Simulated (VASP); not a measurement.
All values below come from HSE06 screened hybrid, VASP's PBE PAW potentials (set 64) (plane waves; VASP).

Input for VASP

File POSCAR:
```
Ga31As33
1
   11.5222104216     0.0000000000     0.0000000000
    0.0000000000    11.5222104216     0.0000000000
    0.0000000000     0.0000000000    11.5222104216
Ga As
31 33
Direct
  0.4999704718   0.0001634790   0.0001946700
  0.7502062413   0.2495670681   0.0004622424
  0.7502108292   0.0001287328   0.2498714202
  0.9999830958   0.0000034753   0.9999949828
  0.2499587246   0.2498380941   0.0001251786
  0.4999479647   0.4999418479   0.0002292272
  0.7501975131   0.7502395248   0.9998837395
  0.2499174179   0.0001703933   0.2499506528
  0.4983385566   0.2489330594   0.2489610754
  0.7518020226   0.5022726874   0.2484585440
  0.4999681778   0.0000825755   0.4999506519
  0.7516618403   0.2484407748   0.5021166907
  0.7502210081   0.9998526850   0.7502067731
  0.9999287732   0.4999601200   0.0002563150
  0.2496503333   0.7503267709   0.0004075830
  0.9999983027   0.2498679860   0.2499013403
  0.2486590500   0.4981514076   0.2486182021
  0.5021636915   0.7517823009   0.2483954813
  0.9998631655   0.9999653972   0.5001068190
  0.2485373862   0.2486137337   0.4982339963
  0.7512464360   0.7512294504   0.4981792354
  0.2497492138   0.0002020105   0.7502387241
  0.5020341881   0.2483568206   0.7518158682
  0.7517757821   0.4977216253   0.7519195229
  0.0001530277   0.7503026123   0.2498721226
  0.0000584284   0.4999786070   0.4999362941
  0.2483977406   0.7517403051   0.5020421597
  0.0002987719   0.2496525773   0.7502522431
  0.2478137206   0.5024630984   0.7522272068
  0.4978611249   0.7516810925   0.7518264930
  0.9997240123   0.7503817172   0.7501762456
  0.6251224121   0.1254867616   0.1256887881
  0.8745969428   0.3748025193   0.1255457734
  0.8746408163   0.1254458687   0.3748077227
  0.1249430664   0.1249807565   0.1249589538
  0.3751140104   0.3750244127   0.1247423075
  0.6250158728   0.6250612109   0.1245267327
  0.8750507878   0.8750849216   0.1249554595
  0.3751359525   0.1248143436   0.3750983439
  0.6311861581   0.3696719776   0.3695744013
  0.8755445551   0.6251449282   0.3751043983
  0.6249727266   0.1245466638   0.6249929587
  0.8756578438   0.3749774757   0.6250800711
  0.8750684399   0.1249391741   0.8750913039
  0.1253563293   0.6251579377   0.1255308702
  0.3748226552   0.8747528982   0.1254937854
  0.1246545180   0.3750839272   0.3750287619
  0.3691631940   0.6312653189   0.3690630091
  0.6250579905   0.8754697465   0.3751206569
  0.1253993059   0.1253556302   0.6251851168
  0.3684547627   0.3689145594   0.6319818772
  0.4996210992   0.4999178484   0.5006384197
  0.6308354328   0.6306981264   0.6315301182
  0.8744365272   0.8745584570   0.6251736654
  0.3747637595   0.1253812143   0.8747425127
  0.6250729019   0.3749091205   0.8757625977
  0.8746925039   0.6252342429   0.8747202229
  0.1253937911   0.8747811447   0.3748356709
  0.1244132728   0.6251358003   0.6249721543
  0.3750285634   0.8755691705   0.6250424474
  0.1252856590   0.3747470651   0.8749070340
  0.3749147082   0.6251323931   0.8757680120
  0.6252092806   0.8747468552   0.8747414681
  0.1249241475   0.8751024988   0.8750726832
```

INCAR:
```
# general
SYSTEM   = Ga31As33
PREC     = Normal
ENCUT    = 400
LREAL    = Auto
LASPH    = T
ISYM     = 0
NELECT   = 261.0

# electronic loop
EDIFF    = 1E-5
NELM     = 50
NELMIN   = 4
ALGO     = Normal
LMAXMIX  = 4

# smearing
ISMEAR   = 0
SIGMA    = 0.05

# functional
GGA      = PE
LHFCALC  = T
AEXX     = 0.25
HFSCREEN = 0.2
PRECFOCK = Fast

# spin
ISPIN    = 2
MAGMOM   = 64*0.0156
NUPDOWN  = 1

# ions
ISIF     = 0

# output
LWAVE    = F
LCHARG   = F
LORBIT   = 10
```

### KPOINTS
```
Regular mesh
0
Gamma
 1 1 1
```

POTCAR, in this order: Ga As (PBE.64 set). Program: vasp_gam. Read from the step before: WAVECAR.

The resulting files:

File OSZICAR:
```
       N       E                     dE             d eps       ncg     rms          rms(c)
DAV:   1    -0.303585041483E+03   -0.30359E+03   -0.21706E+01   660   0.124E+01    0.134E+01
DAV:   2    -0.303702125265E+03   -0.11708E+00   -0.50905E-01   726   0.113E+00    0.891E+00
DAV:   3    -0.303651209656E+03    0.50916E-01   -0.30309E-02   747   0.305E-01    0.522E+00
DAV:   4    -0.303635384905E+03    0.15825E-01   -0.14767E-02   762   0.199E-01    0.296E+00
DAV:   5    -0.303635294105E+03    0.90800E-04   -0.58757E-03   753   0.124E-01    0.167E+00
DAV:   6    -0.303643061972E+03   -0.77679E-02   -0.40816E-03   741   0.107E-01    0.952E-01
DAV:   7    -0.303648717770E+03   -0.56558E-02   -0.44681E-03   711   0.109E-01    0.532E-01
DAV:   8    -0.303648739297E+03   -0.21527E-04   -0.18656E-03   738   0.688E-02    0.292E-01
DAV:   9    -0.303648594119E+03    0.14518E-03   -0.40381E-04   729   0.326E-02    0.165E-01
DAV:  10    -0.303648552838E+03    0.41281E-04   -0.10808E-04   729   0.164E-02    0.937E-02
DAV:  11    -0.303648551254E+03    0.15840E-05   -0.50303E-05   567   0.103E-02
   1 F= -.30364855E+03 E0= -.30364811E+03  d E =-.886235E-03  mag=     1.0000
```

OUTCAR:
```
------------------------ aborting loop because EDIFF is reached ----------------------------------------
  volume of cell :     1529.70
      direct lattice vectors                 reciprocal lattice vectors
    11.522210422  0.000000000  0.000000000     0.086788903  0.000000000  0.000000000
     0.000000000 11.522210422  0.000000000     0.000000000  0.086788903  0.000000000
     0.000000000  0.000000000 11.522210422     0.000000000  0.000000000  0.086788903
  FREE ENERGIE OF THE ION-ELECTRON SYSTEM (eV)
  ---------------------------------------------------
  free  energy   TOTEN  =      -303.6485512540 eV

  energy  without entropy=     -303.6476650187  energy(sigma->0) =     -303.64810814

  exchange ACFDT corr.  =         0.00000000  see jH, gK, PRB 81, 115126

 total charge

# of ion       s       p       d       tot
------------------------------------------
    1        1.132   1.169   0.134   2.435
    2        1.114   1.188   0.137   2.439
    3        1.132   1.181   0.136   2.449
    4        1.137   1.180   0.136   2.453
    5        1.113   1.188   0.138   2.439
    6        1.140   1.180   0.136   2.456
    7        1.113   1.189   0.138   2.439
    8        1.132   1.181   0.136   2.448
    9        1.120   1.196   0.140   2.456
   10        1.134   1.191   0.140   2.465
   11        1.140   1.180   0.136   2.456
   12        1.113   1.199   0.141   2.453
   13        1.131   1.181   0.137   2.449
   14        1.131   1.170   0.134   2.436
   15        1.114   1.188   0.137   2.439
   16        1.119   1.185   0.137   2.442
   17        1.135   1.190   0.140   2.464
   18        1.120   1.196   0.141   2.457
   19        1.132   1.168   0.134   2.435
   20        1.115   1.197   0.141   2.453
   21        1.115   1.196   0.141   2.452
   22        1.131   1.181   0.136   2.449
   23        1.121   1.195   0.141   2.456
   24        1.135   1.189   0.140   2.464
   25        1.119   1.186   0.137   2.442
   26        1.140   1.180   0.136   2.456
   27        1.114   1.198   0.141   2.453
   28        1.118   1.186   0.137   2.442
   29        1.135   1.190   0.140   2.465
   30        1.120   1.195   0.141   2.456
   31        1.118   1.186   0.137   2.442
   32        1.231   1.621   0.027   2.880
   33        1.230   1.622   0.027   2.879
   34        1.234   1.620   0.027   2.881
   35        1.238   1.619   0.026   2.883
   36        1.239   1.622   0.026   2.887
   37        1.240   1.621   0.026   2.887
   38        1.236   1.620   0.026   2.882
   39        1.243   1.619   0.026   2.888
   40        1.263   1.562   0.029   2.854
   41        1.243   1.620   0.026   2.889
   42        1.240   1.620   0.026   2.887
   43        1.239   1.621   0.026   2.887
   44        1.240   1.618   0.026   2.884
   45        1.232   1.621   0.027   2.880
   46        1.230   1.622   0.027   2.879
   47        1.249   1.616   0.026   2.891
   48        1.252   1.568   0.030   2.849
   49        1.249   1.616   0.026   2.891
   50        1.232   1.621   0.027   2.880
   51        1.245   1.571   0.030   2.846
   52        1.401   1.272   0.039   2.712
   53        1.247   1.570   0.030   2.847
   54        1.230   1.622   0.027   2.880
   55        1.235   1.619   0.027   2.881
   56        1.249   1.616   0.026   2.890
   57        1.235   1.619   0.027   2.881
   58        1.242   1.615   0.027   2.883
   59        1.240   1.621   0.026   2.887
   60        1.239   1.621   0.026   2.887
   61        1.243   1.614   0.027   2.884
   62        1.243   1.619   0.026   2.888
   63        1.242   1.615   0.027   2.883
   64        1.246   1.615   0.026   2.887
--------------------------------------------------
tot         75.980  89.656   5.180 170.816

 magnetization (x)

# of ion       s       p       d       tot
------------------------------------------
    1       -0.001   0.003   0.001   0.003
    2        0.003   0.002   0.001   0.006
    3        0.027   0.002   0.000   0.029
    4       -0.002   0.002   0.000   0.001
    5        0.004   0.004   0.001   0.008
    6       -0.002   0.002   0.000   0.001
    7        0.004   0.004   0.001   0.008
    8        0.027   0.002   0.000   0.029
    9        0.012   0.005   0.000   0.017
   10        0.030   0.005  -0.000   0.034
   11       -0.002   0.002   0.001   0.001
   12        0.004   0.006   0.000   0.011
   13        0.026   0.002   0.000   0.029
   14       -0.000   0.005   0.001   0.006
   15        0.003   0.002   0.001   0.005
   16        0.011   0.002   0.000   0.013
   17        0.030   0.002   0.000   0.032
   18        0.011   0.003   0.000   0.014
   19       -0.001   0.002   0.001   0.002
   20        0.003   0.002   0.001   0.006
   21        0.003   0.002   0.000   0.006
...
```
(Selected blocks of OUTCAR.)

The cell is charged, with a uniform compensating background. The supercell is sampled at Γ alone, which is coarse: total energies, pressure and levels can be off, energies of defects by several tenths of an eV.

The cell is a supercell with a defect, built from GaAs (zinc blende): As_Ga, charge -3. As_Ga is a donor and doesn't bind the three added electrons: they go into conduction-band-like states, and the unpaired one's moment is spread thinly over the cell. The run is thus no localised charge state of the defect. The cell's shape comes from a PBE relaxation.
